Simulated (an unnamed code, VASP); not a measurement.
## NbC (NbC strained to the junction's net): VASP beside the unnamed code

Wanted: the spread between two codes on one cell, functional and k mesh. The cell is generated by rule, not measured, and may not be a known phase. The structure shown is the end of the unnamed-code relaxation below.

Program: the unnamed code. Level of theory: plane waves, with VASP 6.6.1 beside it; PBE. Results are calculated unless marked as measured.

## Step 1: The starting structure

The structure is trigonal, space group R-3m (No. 166). The conventional cell has a = 3.076 Å, b = 3.076 Å, c = 7.940 Å, α = 90.00°, β = 90.00°, γ = 120.00°. Nearest to Nb lie 6 C at 2.21 Å. C has 6 Nb at 2.21 Å nearest. Farther neighbours are not listed.

## Step 2: unnamed code: relaxation, PBE

The unnamed code runs on its default PAW (the set named soft_2) files.

This run makes the geometry at which the two programs are then compared.

File input.yaml:

```yaml
crystal:
  lattice:
    - [3.076, 0.0, 0.0]
    - [-1.538, 2.663894142, 0.0]
    - [0.0, 0.0, 7.9759473637]
  atoms:
    - { symbol: Nb, position: [0.0, 0.0, 0.0] }
    - { symbol: C, position: [0.3333333333, 0.6666666667, 0.1666666667] }
    - { symbol: Nb, position: [0.6666666667, 0.3333333333, 0.3333333333] }
    - { symbol: C, position: [0.0, 0.0, 0.5] }
    - { symbol: Nb, position: [0.3333333333, 0.6666666667, 0.6666666667] }
    - { symbol: C, position: [0.6666666667, 0.3333333333, 0.8333333333] }
kpoints:
  mp_grid: { grid: [12, 12, 4] }
scf:
  occupations: { method: fermi_dirac, width: 0.1 }
  max_iter: 150
hamiltonian:
  xc: pbe
relax:
  f_tol: 0.01
  max_steps: 40
  cell: { fix: [a, b, angles] }
```

On the command line:

```
dft run input.yaml --threads 4 --pin off --max-ram 12288MiB --backend cpu --events-out ev --progress --plain --runs-dir out
```

Numbers of over 12 decimals in the logs are rounded to 6 here.

Output:

```text
Engine: dft, aarch64-unknown-linux-gnu
Pseudopotentials: kind: paw
Pseudopotential: Nb, paw, valence charge 13, recommended cutoff 420 eV (normal), Nb.paw
Pseudopotential: C, paw, valence charge 4, recommended cutoff 420 eV (normal), C.paw
Functional definition: PBE
  parameter kappa = 0.804
  parameter beta = 0.066725
  exchange = pbe_x(kappa = kappa, mu = beta*pi^2/3)
  correlation = pbe_c(beta = beta)
Crystal: 6 atoms, lattice volume = 65.356 Å³
Basis set: ecut = 420 eV, 1239 PW (Γ), exchange–correlation on 48×48×108 points (8 copies of the dense FFT grid, shifted against one another)
Bands: 32, of which v1, the nominal top of the filled ones, is band 26 counted from 1 (25 counted from 0)
Symmetry: 36 space group operations
Space group: R-3m (ITA 166), of the structure as read, at distance tolerance 4.0e-5 Å
k-points: 69 of 576
Non-local potential: Nb, projectors of the file, l = 0: 3, l = 1: 2, l = 2: 2, l = 3: 1
Non-local potential: C, projectors of the file, l = 0: 2, l = 1: 2, l = 2: 1
PAW form: soft (Blöchl's): semilocal exchange-correlation on the pseudo side does not see the compensation charge
PAW one-centre angular grid: Nb, 590 points (default); XC on 64 Gauss nodes
PAW one-centre angular grid: C, 110 points (default); XC on 64 Gauss nodes
Initial density: superposition of atomic densities (neutral atoms: chi_scale 0, normalization atom), corrected by the library's trained network
Initial wavefunctions: pseudopotential atomic-orbital guess
Functional: x = pbe(κ = 0.804, μ = 0.219515), c = pbe(β = 0.066725)
SCF iter   1: F=—  HF=-14412.742748 eV  |F-HF|=—  |Δ(HF+E_count)|=         —  Δρ=3.78e-3  dr2=1.13e-2  ethr=1.77e-3  ⟨swp⟩=5.0  Hψ=8884  notcnv=0
preconditioner: auto → Kerker (q_TF=auto, 2.618 Å⁻¹)  [metal: Δε(μ)=0.005 eV  Ē_g=7.682 eV  σ=0.100 eV  W_gap=0.01  n_scr=24 (ndim 8)  ℏωp=23.9 eV  f_vac=0.000  D(μ)=2.39/eV (n_scr^D=24)]
SCF iter   2: F=—  HF=-14412.739674 eV  |F-HF|=—  |Δ(HF+E_count)|=   3.07e-3  Δρ=1.10e-3  dr2=4.84e-4  ethr=2.21e-5  ⟨swp⟩=2.2  Hψ=3393  notcnv=0
SCF iter   3: F=—  HF=-14412.739787 eV  |F-HF|=—  |Δ(HF+E_count)|=   1.13e-4  Δρ=5.11e-4  dr2=7.03e-5  ethr=9.48e-7  ⟨swp⟩=2.0  Hψ=2866  notcnv=0
SCF iter   4: F=—  HF=-14412.739904 eV  |F-HF|=—  |Δ(HF+E_count)|=   1.16e-4  Δρ=6.50e-5  dr2=2.13e-6  ethr=1.38e-7  ⟨swp⟩=2.6  Hψ=3674  notcnv=0
iter 5 did not close the SCF: its close was put off for the readings that it lacked (scf_convergence_deferred on its scf_iter line)
SCF iter   5: F=-14412.739904 eV  HF=-14412.739904 eV  |F-HF|=6.16e-9  |Δ(HF+E_count)|=   7.34e-7  Δρ=1.26e-5  dr2=4.90e-8  ethr=4.18e-9  ⟨swp⟩=2.0  Hψ=3094  notcnv=0
SCF iter   6: F=-14412.739904 eV  HF=-14412.739904 eV  |F-HF|=5.68e-10  |Δ(HF+E_count)|=   1.41e-8  Δρ=1.85e-6  dr2=2.07e-9  ethr=9.61e-11  ⟨swp⟩=2.0  Hψ=7330  notcnv=0
SCF 1 converged in 6 iterations: F = -14412.739904 eV  dr2 = 2.07e-9
  greatest PAW one-centre occupation: 0.998 electrons in one spin orbital (limit 2), on the Nb atom at site 4 (counted from 0), in its partial waves of l = 0
relax step   1: F+E_penalty+E_count = -14412.73990448 eV  Δ(F+E_penalty+E_count) = +0.000e0 eV  max|allowed force component| = 8.053e-26 eV/Å  Δτ_max = 0.0000 Å  P = +11.451 GPa  Ω = 65.356 Å³  fix = [a, b, alpha, beta, gamma]  reactions: a +18.484, b +18.484 GPa  (6 SCF iters, dr2 threshold 1.00e-7 eV, accepted)
[...]
relax step   2: F+E_penalty+E_count = -14412.74154771 eV  Δ(F+E_penalty+E_count) = -1.643e-3 eV  max|allowed force component| = 1.034e-26 eV/Å  Δτ_max = 0.0000 Å  P = +14.285 GPa  Ω = 64.827 Å³  energy of the carried Pulay correction = +8.032e-4 eV  fix = [a, b, alpha, beta, gamma]  reactions: a +20.361, b +20.361 GPa  (4 SCF iters, dr2 threshold 6.00e-7 eV, accepted)
[...]
relax step   3: F+E_penalty+E_count = -14412.74274817 eV  Δ(F+E_penalty+E_count) = -1.200e-3 eV  max|allowed force component| = 3.456e-26 eV/Å  Δτ_max = 0.0000 Å  P = +12.998 GPa  Ω = 65.065 Å³  energy of the carried Pulay correction = +4.416e-4 eV  fix = [a, b, alpha, beta, gamma]  reactions: a +19.506, b +19.506 GPa  (4 SCF iters, dr2 threshold 6.00e-7 eV, accepted)
[...]
relax step   4: F+E_penalty+E_count = -14412.74233151 eV  Δ(F+E_penalty+E_count) = +4.167e-4 eV  max|allowed force component| = 2.554e-26 eV/Å  Δτ_max = 0.0000 Å  P = +12.990 GPa  Ω = 65.065 Å³  fix = [a, b, alpha, beta, gamma]  reactions: a +19.502, b +19.502 GPa  stress off target by 3.43e-2 GPa on what of the cell is left free  SCF on the basis re-selected at this cell (its energy is not comparable with the rows above)  (5 SCF iters)
basis re-selected at this cell: Δ(F+E_penalty+E_count) = +4.167e-4 eV, ΔP = -0.008 GPa vs the last step (what re-selecting the basis moved, of the pressure what is left beyond the Pulay correction that the steps carried, after the strain that the cell walked since its last selection, with what the two solves' SCF thresholds leave and, on support functions, any second-order correction that the steps lacked; it is no m [...]
SCF converged after 5 iterations
Free energy (F): -14412.742332 eV
Harris-Foulkes:  -14412.742332 eV  (|F-HF|=3.64e-12)
Internal energy: -14412.666735 eV  (E = F + TS)
E sigma→0 (E₀):  -14412.704533 eV
Entropy (-TS):   -0.075597 eV (-12.599 meV/atom)
Fermi energy:    19.408032 eV
--- Per-component energies (eV) ---
  E_band       = -68.763134
  E_kinetic    = 1461.585060
  E_local      = -2047.946709  (includes V_loc(G=0)·N_el)
  E_nonlocal   = 432.159260
  E_hartree    = 625.502103
  E_xc         = -678.052567
  E_vxc        = -827.364565  (∫ρ·V_xc dr)
  E_paw        = -9514.534074  (= ΣΔE_a)
  E_vpaw       = -338.200445  (= ΣTr[D̂ρ^β])
  E_aug_tail   = 0.000035  (compensation charges beyond the density's cutoff)
  E_ewald      = -4691.379844
  E_smearing   = -0.075597  (= −TS)
  E_closure    = 0.000000  (closes the sum)
  Σ components = -14412.742332   (vs F -14412.742332, Δ=0.00e0)
--- Forces (eV/Å), atoms counted from 1 ---
  atom   1  Nb    -0.00000000     0.00000000     0.00000000
  atom   2  C     -0.00000000     0.00000000     0.00000000
  atom   3  Nb     0.00000000     0.00000000     0.00000000
  atom   4  C      0.00000000     0.00000000     0.00000000
  atom   5  Nb    -0.00000000     0.00000000     0.00000000
  atom   6  C     -0.00000000     0.00000000     0.00000000
  max |Σ_I F_I| component: 2.89e-26 eV/Å
--- Stress (GPa, compression-positive) ---
       19.502166      -0.000000       0.000000
       -0.000000      19.502166      -0.000000
       -0.000000      -0.000000      -0.034330
  P = ⅓ Tr σ = 12.9900 GPa (129.900 kbar)
--- Relaxed structure (3 steps of the walk, 3 accepted, 1 SCFs on fresh bases) ---
  F+E_penalty+E_count = -14412.74233151 eV   max|allowed force component| = 2.554e-26 eV/Å   (the final SCF, on the basis selected at the relaxed cell)
  cell:  # Å, volume = 65.0647 Å³
    - [3.076000, 0, 0]
    - [-1.538000, 2.663894, 0]
    - [0, 0, 7.940398]
  atoms:
    - { symbol: Nb, position: [0, 0, 0] }
    - { symbol: C, position: [0.333333, 0.666667, 0.166667] }
    - { symbol: Nb, position: [0.666667, 0.333333, 0.333333] }
    - { symbol: C, position: [0, 0, 0.500000] }
    - { symbol: Nb, position: [0.333333, 0.666667, 0.666667] }
    - { symbol: C, position: [0.666667, 0.333333, 0.833333] }
```

Elapsed: 6.2 s, on 4 threads of Arm Neoverse V2, shared host; peak memory 0.43 GiB.

Reading the cycles: dr2 is the Hartree energy of the density residual (eV), the measure of convergence; HF is the Harris–Foulkes estimate of the energy, which meets the free energy F at convergence.

## Step 3: VASP: single point, PBE

The same cell, functional, mesh and smearing now go to VASP, with its own data sets.

Lines of VASP's logs that name or quote its potential files are left out.

File INCAR:

```
PREC = Accurate
ENCUT = 520
EDIFF = 1E-7
ISMEAR = -1
SIGMA = 0.1
LREAL = False
LASPH = True
NELM = 80
ALGO = Normal
ISIF = 2
LWAVE = False
LCHARG = True
GGA = PE
LELF = True
LVHAR = True
NBANDS = 34
```

File POSCAR:

```
NbC
1.0
    3.0760000000      0.0000000000      0.0000000000
   -1.5380000000      2.6638941420      0.0000000000
    0.0000000000      0.0000000000      7.9403982803
Nb C
3 3
Direct
    0.0000000000      0.0000000000      0.0000000000
    0.6666666667      0.3333333333      0.3333333333
    0.3333333333      0.6666666667      0.6666666667
    0.3333333333      0.6666666667      0.1666666667
    0.0000000000      0.0000000000      0.5000000000
    0.6666666667      0.3333333333      0.8333333333
```

File KPOINTS:

```
Automatic mesh
0
Gamma
  12 12 4
```

The projector-augmented-wave data sets are Nb_sv and C (PBE family, release 64).

On the command line:

```
mpirun -np 1 vasp_std > vasp.out
```

Output:

```text
[banner, memory and clock lines left out]
POSCAR found type information on POSCAR NbC
 POSCAR found :  2 types and       6 ions
 LDA part: xc-table for (Slater+PW92), standard interpolation
 POSCAR, INCAR and KPOINTS ok, starting setup
 FFT: planning ... GRIDC
 FFT: planning ... GRID_SOFT
 FFT: planning ... GRID
 WAVECAR not read
 entering main loop
N       E                     dE             d eps       ncg     rms          rms(c)
DAV:   1     0.592159632124E+03    0.59216E+03   -0.27398E+04  4692   0.156E+03
DAV:   2    -0.223145291108E+02   -0.61447E+03   -0.59564E+03  5550   0.620E+02
DAV:   3    -0.700640710509E+02   -0.47750E+02   -0.46870E+02  8616   0.136E+02
DAV:   4    -0.725754336723E+02   -0.25114E+01   -0.24968E+01  7630   0.254E+01
DAV:   5    -0.726787773612E+02   -0.10334E+00   -0.10319E+00  7920   0.549E+00    0.232E+01
DAV:   6    -0.615124103994E+02    0.11166E+02   -0.63320E+01  6934   0.410E+01    0.685E+00
DAV:   7    -0.614202017307E+02    0.92209E-01   -0.40719E+00  8092   0.111E+01    0.402E+00
DAV:   8    -0.614339723481E+02   -0.13771E-01   -0.28957E-01  6860   0.283E+00    0.140E+00
DAV:   9    -0.614367608358E+02   -0.27885E-02   -0.72899E-02  8640   0.183E+00    0.530E-01
DAV:  10    -0.614362526885E+02    0.50815E-03   -0.10481E-02  7200   0.733E-01    0.171E-01
DAV:  11    -0.614363871188E+02   -0.13443E-03   -0.71364E-04  7216   0.256E-01    0.228E-02
DAV:  12    -0.614363818953E+02    0.52234E-05   -0.36153E-05  8112   0.409E-02    0.104E-02
DAV:  13    -0.614363792154E+02    0.26799E-05   -0.35018E-05  7646   0.460E-02    0.137E-02
DAV:  14    -0.614363782142E+02    0.10012E-05   -0.97817E-06  7496   0.263E-02    0.669E-04
DAV:  15    -0.614363783002E+02   -0.85937E-07   -0.15966E-07  4952   0.285E-03
   1 F= -.61436378E+02 E0= -.61398604E+02  d E =-.755485E-01
```

Parts of OUTCAR (step 3):

```text
 ion  position               nearest neighbor table
   1  0.000  0.000  0.000-   4 2.21   6 2.21   4 2.21   6 2.21   6 2.21   4 2.21
   2  0.667  0.333  0.333-   4 2.21   4 2.21   4 2.21   5 2.21   5 2.21   5 2.21
   3  0.333  0.667  0.667-   6 2.21   6 2.21   6 2.21   5 2.21   5 2.21   5 2.21
   4  0.333  0.667  0.167-   2 2.21   2 2.21   2 2.21   1 2.21   1 2.21   1 2.21
   5  0.000  0.000  0.500-   2 2.21   3 2.21   3 2.21   2 2.21   2 2.21   3 2.21
   6  0.667  0.333  0.833-   3 2.21   3 2.21   3 2.21   1 2.21   1 2.21   1 2.21

   3 primitive cells build up your supercell.

   3 primitive cells build up your supercell.

----------------------------------------------------------------------------------------

  volume of cell :      21.6882

  direct lattice vectors                    reciprocal lattice vectors
     0.000000000 -1.775929428  2.646799427    -0.000000000 -0.375390292  0.125938267
     1.538000000  0.887964714  2.646799427     0.325097529  0.187695146  0.125938267
    -1.538000000  0.887964714  2.646799427    -0.325097529  0.187695146  0.125938267

 Following reciprocal coordinates:
            Coordinates               Weight
  0.000000  0.000000  0.000000      1.000000
  0.083333 -0.000000  0.000000      6.000000
  0.166667 -0.000000  0.000000      6.000000
  0.250000 -0.000000  0.000000      6.000000
  0.333333  0.000000  0.000000      6.000000
  0.416667 -0.000000  0.000000      6.000000
  0.500000 -0.000000  0.000000      3.000000
  0.083333  0.083333  0.000000      6.000000
[...]
32      16.4590      0.00000
     33      16.4908      0.00000
     34      18.4138      0.00000

 k-point    19 :       0.3333    0.3333    0.0000
  band No.  band energies     occupation
      1     -42.5455      2.00000
      2     -42.5455      2.00000
      3     -42.5455      2.00000
      4     -19.0188      2.00000
      5     -19.0188      2.00000
      6     -19.0188      2.00000
      7     -18.9694      2.00000
      8     -18.9694      2.00000
      9     -18.9694      2.00000
     10     -18.6030      2.00000
     11     -18.6030      2.00000
     12     -18.6030      2.00000
     13       1.9640      2.00000
     14       1.9640      2.00000
     15       1.9640      2.00000
     16       7.0895      2.00000
     17       7.0895      2.00000
     18       7.0895      2.00000
     19       8.4939      2.00000
     20       8.4939      2.00000
     21       8.4939      2.00000
     22       8.6338      2.00000
     23       8.6338      2.00000
     24       8.6338      2.00000
     25      13.9521      0.00016
     26      13.9521      0.00016
     27      13.9521      0.00016
     28      15.0646      0.00000
     29      15.0646      0.00000
     30      15.0646      0.00000
     31      16.3757      0.00000
     32      16.3757      0.00000
     33      16.3757      0.00000
     34      18.6867      0.00000

 k-point    20 :       0.0000    0.0000    0.2500
  band No.  band energies     occupation
      1     -42.6997      2.00000
      2     -42.6571      2.00000
      3     -42.6141      2.00000
      4     -19.2351      2.00000
      5     -18.8807      2.00000
      6     -18.5054      2.00000
      7     -18.4159      2.00000
      8     -18.4159      2.00000
      9     -18.3878      2.00000
     10     -18.3878      2.00000
     11     -18.3593      2.00000
     12     -18.3593      2.00000
     13      -0.4245      2.00000
     14       0.8163      2.00000
     15       2.5698      2.00000
     16       5.7930      2.00000
     17       8.0048      2.00000
     18       8.2181      2.00000
     19       8.2181      2.00000
     20       9.3285      2.00000
     21       9.3285      2.00000
     22      10.4757      2.00000
     23      11.3549      2.00000
     24      11.3549      2.00000
     25      12.4355      1.99357
     26      12.4355      1.99357
     27      12.9664      1.21081
     28      13.3823      0.04682
     29      13.3823      0.04682
     30      14.2007      0.00001
     31      14.7425      0.00000
     32      14.7425      0.00000
     33      14.7665      0.00000
     34      14.7675      0.00000

 k-point    21 :       0.0833   -0.0000    0.2500
  band No.  band energies     occupation
      1     -42.6919      2.00000
      2     -42.6504      2.00000
      3     -42.6088      2.00000
      4     -19.2144      2.00000
      5     -18.8779      2.00000
      6     -18.5204      2.00000
      7     -18.4786      2.00000
      8     -18.4208      2.00000
      9     -18.4189      2.00000
     10     -18.4161      2.00000
     11     -18.4159      2.00000
     12     -18.3606      2.00000
     13      -0.2633      2.00000
     14       0.8960      2.00000
     15       2.5110      2.00000
     16       5.8851      2.00000
     17       7.8396      2.00000
     18       8.2153      2.00000
     19       8.3715      2.00000
     20       9.0857      2.00000
     21       9.6680      2.00000
     22      10.3307      2.00000
     23      10.6823      2.00000
     24      10.9421      2.00000
     25      12.0570      1.99985
     26      12.6152      1.96186
     27      12.6594      1.94126
     28      13.6143      0.00470
     29      14.0005      0.00010
     30      14.4986      0.00000
     31      14.6535      0.00000
     32      14.6826      0.00000
     33      14.8369      0.00000
     34      15.9274      0.00000

 [... further k-points ...]

------------------------ aborting loop because EDIFF is reached ----------------------------------------

  FORCE on cell =-STRESS in cart. coord.  units (eV):
  Direction    XX          YY          ZZ          XY          YZ          ZX
  --------------------------------------------------------------------------------------
  augment    60.19180    60.19181    59.76945     0.00001    -0.00000     0.00000
  -------------------------------------------------------------------------------------
  Total        7.7103087      7.7103087     -0.2305264      0.0000000      0.0000000     -0.0000000
  in kB      189.8614378    189.8614378     -5.6765653      0.0000000      0.0000000     -0.0000000
  external PRESSURE =     124.6821035 kB  Pullay stress =       0.0000000 kB

 VOLUME and BASIS-vectors are now :
 -----------------------------------------------------------------------------
  energy-cutoff  :      520.00
  volume of cell :       65.06
      direct lattice vectors                 reciprocal lattice vectors
     3.076000000  0.000000000  0.000000000     0.325097529  0.187695146  0.000000000
    -1.538000000  2.663894142  0.000000000     0.000000000  0.375390292  0.000000000
     0.000000000  0.000000000  7.940398280     0.000000000  0.000000000  0.125938267

 POSITION                                       TOTAL-FORCE (eV/Angst)
 -----------------------------------------------------------------------------------
      0.00000      0.00000      0.00000         0.000000      0.000000      0.000000
      1.53800      0.88796      2.64680        -0.000000      0.000000      0.000000
     -0.00000      1.77593      5.29360        -0.000000     -0.000000     -0.000000
     -0.00000      1.77593      1.32340         0.000000      0.000000      0.000000
      0.00000      0.00000      3.97020         0.000000      0.000000      0.000000
      1.53800      0.88796      6.61700         0.000000      0.000000      0.000000
 -----------------------------------------------------------------------------------
    total drift:                                0.000000     -0.000000     -0.000000

  FREE ENERGIE OF THE ION-ELECTRON SYSTEM (eV)
  ---------------------------------------------------
  free  energy   TOTEN  =       -61.4363783002 eV

  energy  without entropy=      -61.3608297681  energy(sigma->0) =      -61.39860403

[... 3 further parts left out ...]
```

The run ends at a pressure of 12.47 GPa.

## Step 4: Differences

Known differences besides the potentials themselves: the cutoff is 420 eV in the unnamed code and 520 eV in VASP; the unnamed code's pressure holds a Pulay correction, VASP's none. Total energies have different zeros and are not compared.

The two programs side by side:

```csv
quantity,unnamed code,VASP,difference
pressure (GPa),12.99,12.47,+0.52
```

## Step 5: What came out

```json
{
  "difference in pressure (single point, PBE)": "0.52 GPa"
}
```

What this shows: The difference in pressure is 0.52 GPa (single point, PBE), within the 1 GPa picked in this series as the mark of a large difference. 1 further pair of this series is not shown here. How closely two codes agree says nothing of how well the functional describes the real material.

[Lines on the potential files, build, host, timing and source positions are cut from VASP's logs without a mark.]

[Logs are printed without paths, hosts, clocks, repeated set-up lines and the standing remarks that a program may print on its own settings, such as how far it seeks lower states.]

[Hosts, paths, dates, database ids (printed as entryN), source tags and the programs' standing remarks are cut or masked in the printed files.]

[VASP runs that did not converge can be left out without a line of their own.]
